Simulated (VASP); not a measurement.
Calculation: LDA (Ceperley-Alder, Perdew-Zunger), VASP's LDA PAW potentials (set 64) (plane waves; VASP 6.6.1).

VASP ran on this input.

File KPOINTS:
```
Automatic mesh
0
Gamma
7 7 4
0 0 0
```

POSCAR:
```
ZnO
1.0
  1.6025338927  -2.7756705425   0.0000000000
  1.6025338927   2.7756705425   0.0000000000
  0.0000000000   0.0000000000   5.1419195338
Zn O
2 2
Cart
  1.6025338927  -0.9252253646   2.5720843546
  1.6025338927   0.9252253646   0.0011245877
  1.6025338927  -0.9252253646   4.5340484411
  1.6025338927   0.9252253646   1.9630886742
```

**INCAR**
```
EDIFF = 1E-6   ! SCF stop (eV)
ISIF = 3
SIGMA = 0.05
EDIFFG = -0.02   ! ionic stop
PREC = Accurate
NSW = 60
LCHARG = F
SYSTEM = ZnO
IBRION = 2   ! conjugate gradients
NELM = 100   ! most electronic steps
LMAXMIX = 4   ! l cut-off of mixed one-centre charges
ISMEAR = 0   ! Gaussian
LREAL = F   ! projection in real space or not
ALGO = Normal
ENCUT = 520   ! plane-wave cut-off (eV)
LWAVE = F
LASPH = T   ! aspherical one-centre terms
```

POTCAR, in this order: Zn O (LDA.64 set). Program: vasp_std.

Output

File OSZICAR:
```
       N       E                     dE             d eps       ncg     rms          rms(c)
DAV:   1     0.289573381133E+03    0.28957E+03   -0.19059E+04  1072   0.242E+03
DAV:   2     0.654336943081E+01   -0.28303E+03   -0.27189E+03  1128   0.452E+02
DAV:   3    -0.236320608989E+02   -0.30175E+02   -0.29955E+02  1230   0.156E+02
DAV:   4    -0.242261684015E+02   -0.59411E+00   -0.59354E+00  1200   0.236E+01
DAV:   5    -0.242304785008E+02   -0.43101E-02   -0.43100E-02  1212   0.191E+00    0.159E+01
DAV:   6    -0.210921783310E+02    0.31383E+01   -0.10954E+01  1844   0.717E+01    0.101E+01
DAV:   7    -0.212178090449E+02   -0.12563E+00   -0.24538E+00  1106   0.189E+01    0.591E+00
DAV:   8    -0.212172589161E+02    0.55013E-03   -0.84211E-01  1450   0.880E+00    0.181E+00
DAV:   9    -0.211539402423E+02    0.63319E-01   -0.18672E-01  1628   0.819E+00    0.345E-01
DAV:  10    -0.211569612316E+02   -0.30210E-02   -0.50437E-02  1068   0.170E+00    0.114E-01
DAV:  11    -0.211568274396E+02    0.13379E-03   -0.12186E-03  1572   0.436E-01    0.361E-02
DAV:  12    -0.211568330967E+02   -0.56571E-05   -0.92404E-05  1566   0.167E-01    0.157E-02
DAV:  13    -0.211568321096E+02    0.98706E-06   -0.84487E-06  1272   0.425E-02
   1 F= -.21156832E+02 E0= -.21156832E+02  d E =-.211568E+02
       N       E                     dE             d eps       ncg     rms          rms(c)
DAV:   1    -0.211626675429E+02   -0.58344E-02   -0.16156E-01  1392   0.632E+00    0.577E-01
DAV:   2    -0.211576922130E+02    0.49753E-02   -0.28250E-02  1360   0.317E+00    0.211E-01
DAV:   3    -0.211572122905E+02    0.47992E-03   -0.47682E-04  1562   0.548E-01    0.125E-01
DAV:   4    -0.211570114213E+02    0.20087E-03   -0.36071E-04  1572   0.224E-01    0.232E-02
DAV:   5    -0.211570065955E+02    0.48258E-05   -0.66582E-05  1126   0.885E-02    0.789E-03
DAV:   6    -0.211570059288E+02    0.66674E-06   -0.30783E-06   930   0.553E-02
   2 F= -.21157006E+02 E0= -.21157006E+02  d E =-.173819E-03
       N       E                     dE             d eps       ncg     rms          rms(c)
DAV:   1    -0.211577500138E+02   -0.74342E-03   -0.20898E-02  1392   0.230E+00    0.205E-01
DAV:   2    -0.211571203868E+02    0.62963E-03   -0.35975E-03  1352   0.115E+00    0.762E-02
DAV:   3    -0.211570587786E+02    0.61608E-04   -0.61359E-05  1592   0.201E-01    0.453E-02
DAV:   4    -0.211570332026E+02    0.25576E-04   -0.46058E-05  1530   0.789E-02    0.812E-03
DAV:   5    -0.211570326410E+02    0.56164E-06   -0.80048E-06  1092   0.309E-02
   3 F= -.21157033E+02 E0= -.21157033E+02  d E =-.200531E-03
       N       E                     dE             d eps       ncg     rms          rms(c)
DAV:   1    -0.211577467494E+02   -0.71355E-03   -0.13266E-01  1056   0.298E+00    0.168E-01
DAV:   2    -0.211575572843E+02    0.18947E-03   -0.26626E-03  1200   0.701E-01    0.986E-02
DAV:   3    -0.211573860403E+02    0.17124E-03   -0.13761E-04  1394   0.161E-01    0.355E-02
DAV:   4    -0.211573653830E+02    0.20657E-04   -0.46240E-05  1354   0.811E-02    0.639E-03
DAV:   5    -0.211573659342E+02   -0.55119E-06   -0.67802E-06  1092   0.302E-02
   4 F= -.21157366E+02 E0= -.21157366E+02  d E =-.333293E-03
       N       E                     dE             d eps       ncg     rms          rms(c)
DAV:   1    -0.211586628628E+02   -0.12975E-02   -0.38435E-01  1056   0.508E+00    0.284E-01
DAV:   2    -0.211581248343E+02    0.53803E-03   -0.76957E-03  1200   0.119E+00    0.168E-01
DAV:   3    -0.211576309290E+02    0.49391E-03   -0.39842E-04  1386   0.273E-01    0.603E-02
DAV:   4    -0.211575717950E+02    0.59134E-04   -0.13194E-04  1354   0.137E-01    0.108E-02
DAV:   5    -0.211575733663E+02   -0.15713E-05   -0.19442E-05  1128   0.496E-02    0.377E-03
DAV:   6    -0.211575733112E+02    0.55123E-07   -0.26745E-07   558   0.164E-02
   5 F= -.21157573E+02 E0= -.21157573E+02  d E =-.540670E-03
       N       E                     dE             d eps       ncg     rms          rms(c)
DAV:   1    -0.211603641118E+02   -0.27907E-02   -0.96015E-02  1056   0.280E+00    0.352E-01
DAV:   2    -0.211586205617E+02    0.17436E-02   -0.48753E-03  1278   0.136E+00    0.204E-01
DAV:   3    -0.211576587719E+02    0.96179E-03   -0.98123E-04  1462   0.522E-01    0.462E-02
DAV:   4    -0.211576416078E+02    0.17164E-04   -0.28536E-04  1126   0.161E-01    0.161E-02
DAV:   5    -0.211576406390E+02    0.96884E-06   -0.34779E-05  1242   0.136E-01    0.781E-03
DAV:   6    -0.211576407636E+02   -0.12458E-06   -0.84086E-06  1082   0.469E-02
   6 F= -.21157641E+02 E0= -.21157641E+02  d E =-.674524E-04
       N       E                     dE             d eps       ncg     rms          rms(c)
DAV:   1    -0.211581121127E+02   -0.47147E-03   -0.15605E-02  1056   0.112E+00    0.142E-01
DAV:   2    -0.211578304280E+02    0.28168E-03   -0.79080E-04  1278   0.545E-01    0.822E-02
DAV:   3    -0.211576752959E+02    0.15513E-03   -0.15849E-04  1454   0.210E-01    0.184E-02
DAV:   4    -0.211576726462E+02    0.26498E-05   -0.45595E-05  1126   0.643E-02    0.642E-03
DAV:   5    -0.211576724951E+02    0.15111E-06   -0.55047E-06  1078   0.545E-02
   7 F= -.21157672E+02 E0= -.21157672E+02  d E =-.991839E-04
```

### OUTCAR
```
------------------------ aborting loop because EDIFF is reached ----------------------------------------
  FORCE on cell =-STRESS in cart. coord.  units (eV):
  Direction    XX          YY          ZZ          XY          YZ          ZX
  --------------------------------------------------------------------------------------
  Total        0.0225544      0.0225544      0.0392149      0.0000000      0.0000000      0.0000000
  in kB        0.7907905      0.7907907      1.3749343      0.0000000      0.0000000      0.0000000
  external PRESSURE =       0.9855052 kB  Pullay stress =       0.0000000 kB
  volume of cell :       45.70
      direct lattice vectors                 reciprocal lattice vectors
     1.598043544 -2.767893028  0.000000000     0.312882588 -0.180642819  0.000000000
     1.598043544  2.767893028 -0.000000000     0.312882588  0.180642819 -0.000000000
     0.000000000  0.000000000  5.165490936    -0.000000000  0.000000000  0.193592441
  FREE ENERGIE OF THE ION-ELECTRON SYSTEM (eV)
  ---------------------------------------------------
  free  energy   TOTEN  =       -21.1576724951 eV

  energy  without entropy=      -21.1576724951  energy(sigma->0) =      -21.15767250

 reached required accuracy - stopping structural energy minimisation
```
(Selected blocks of OUTCAR.)

**CONTCAR**
```
ZnO
   1.00000000000000
     1.5980435443595635   -2.7678930275055960    0.0000000000000000
     1.5980435443595635    2.7678930275055960   -0.0000000000000000
     0.0000000000000000    0.0000000000000000    5.1654909361076369
  Zn              O
     2     2
Direct
     0.6666669999999968    0.3333330000000032    0.5018010639014804
     0.3333330000000032    0.6666669999999968    0.0018010639014805
     0.6666669999999968    0.3333330000000032    0.8801989360985175
     0.3333330000000032    0.6666669999999968    0.3801989360985175
```

The compound is ZnO in the wurtzite structure. This run relaxes it. Symmetry was kept, so distortions that lower it aren't found. The start is the result of an earlier pass.
